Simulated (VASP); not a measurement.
All values below come from PBE GGA, VASP's PBE PAW potentials (set 64) (plane waves; VASP).

Input for VASP

**KPOINTS**
```
Automatic mesh
0
Gamma
10 10 6
0 0 0
```

**POSCAR**
```
InN
1
    1.7930213370    -3.1056041281     0.0000000000
    1.7930213370     3.1056041281     0.0000000000
    0.0000000000     0.0000000000     5.7833968599
In N
2 2
Direct
  0.6666670000   0.3333330000   0.4998532939
  0.3333330000   0.6666670000   1.0084987321
  0.6666670000   0.3333330000   0.8791467061
  0.3333330000   0.6666670000   0.3791467061
```

INCAR:
```
! general
SYSTEM  = InN
PREC    = Accurate
ENCUT   = 600
LREAL   = F   ! projection in real space or not
LASPH   = T

! electronic loop
EDIFF   = 1E-7
NELM    = 100   ! most electronic steps
ALGO    = Normal   ! blocked Davidson
LMAXMIX = 4

! smearing
ISMEAR  = 1   ! Methfessel-Paxton
SIGMA   = 0.1   ! width (eV)

! functional
GGA     = PE   ! PBE

! ions
ISIF    = 2   ! forces and stress, cell fixed

! output
LWAVE   = F
LCHARG  = F
```

POTCAR, in this order: In_d N (PBE.64 set). Program: vasp_std.

Unless said otherwise, spin-orbit coupling is left out, though it shifts the bands of the heavy elements here.

What does the run give for the energy per atom (σ→0), largest force, band gap (on the k-mesh)?

- energy per atom (σ→0): -5.349 eV/atom
- band gap (on the k-mesh): none (metal, semimetal or under 0.01 eV)
- largest force: 0.748 eV/Å

### OSZICAR
```
...
DAV:  11    -0.213954910459E+02   -0.65380E-03   -0.47931E-03  4842   0.620E-01    0.183E-01
DAV:  12    -0.213954101460E+02    0.80900E-04   -0.47440E-04  4796   0.251E-01    0.470E-02
DAV:  13    -0.213953836182E+02    0.26528E-04   -0.16722E-04  5180   0.132E-01    0.181E-02
DAV:  14    -0.213953851484E+02   -0.15303E-05   -0.13913E-05  3666   0.288E-02    0.159E-02
DAV:  15    -0.213953847714E+02    0.37702E-06   -0.14885E-06  4488   0.132E-02    0.938E-03
DAV:  16    -0.213953855315E+02   -0.76012E-06   -0.84262E-07  2826   0.121E-02    0.444E-03
DAV:  17    -0.213953856054E+02   -0.73839E-07   -0.10668E-07  2816   0.550E-03
   1 F= -.21395386E+02 E0= -.21395471E+02  d E =0.256298E-03
```

The compound is InN in the wurtzite structure. This cell was strained or had an atom moved on purpose.
